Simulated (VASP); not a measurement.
OSZICAR of a VASP run on CsCl (CsCl type):

OSZICAR:
```
       N       E                     dE             d eps       ncg     rms          rms(c)
DAV:   1     0.918466747040E+02    0.91847E+02   -0.59791E+03   480   0.933E+02
DAV:   2    -0.249183186276E+00   -0.92096E+02   -0.85048E+02   764   0.175E+02
DAV:   3    -0.690924311652E+01   -0.66601E+01   -0.66361E+01   612   0.541E+01
DAV:   4    -0.697796932041E+01   -0.68726E-01   -0.68693E-01   576   0.687E+00
DAV:   5    -0.697897876842E+01   -0.10094E-02   -0.10092E-02   608   0.821E-01    0.230E+00
RMM:   6    -0.658329061378E+01    0.39569E+00   -0.60860E-01   480   0.348E+00    0.154E+00
RMM:   7    -0.654067626292E+01    0.42614E-01   -0.44017E-01   480   0.265E+00    0.129E+00
RMM:   8    -0.655211250539E+01   -0.11436E-01   -0.10834E-01   480   0.176E+00    0.664E-01
RMM:   9    -0.654135445044E+01    0.10758E-01   -0.17517E-02   480   0.695E-01    0.372E-01
RMM:  10    -0.654171044745E+01   -0.35600E-03   -0.20557E-02   480   0.613E-01    0.259E-01
RMM:  11    -0.654124195101E+01    0.46850E-03   -0.20060E-03   480   0.246E-01    0.717E-02
RMM:  12    -0.654122025724E+01    0.21694E-04   -0.26866E-04   420   0.939E-02    0.298E-02
RMM:  13    -0.654121858208E+01    0.16752E-05   -0.12189E-04   400   0.595E-02    0.656E-03
RMM:  14    -0.654121770441E+01    0.87766E-06   -0.10443E-05   329   0.217E-02
   1 F= -.65412177E+01 E0= -.65412177E+01  d E =-.654122E+01
```

Problem. Which electronic solver shows in the log?

Solution. It is blocked Davidson (ALGO = Normal, or the opening steps of other solvers) and then RMM-DIIS (ALGO = Fast or VeryFast). The INCAR had ALGO = Fast.

Problem. Can the final energy be trusted as converged?

Solution. The calculation finished and met its thresholds. It stopped with EDIFF = 1E-5, NELM = 100, NSW = 20 and EDIFFG = -0.03 after 1 ionic step (PBE GGA, plane waves, VASP's PBE PAW potentials (set 64)).

The compound is CsCl in the CsCl type structure. It was relaxed first, which changed the volume by +7 %.
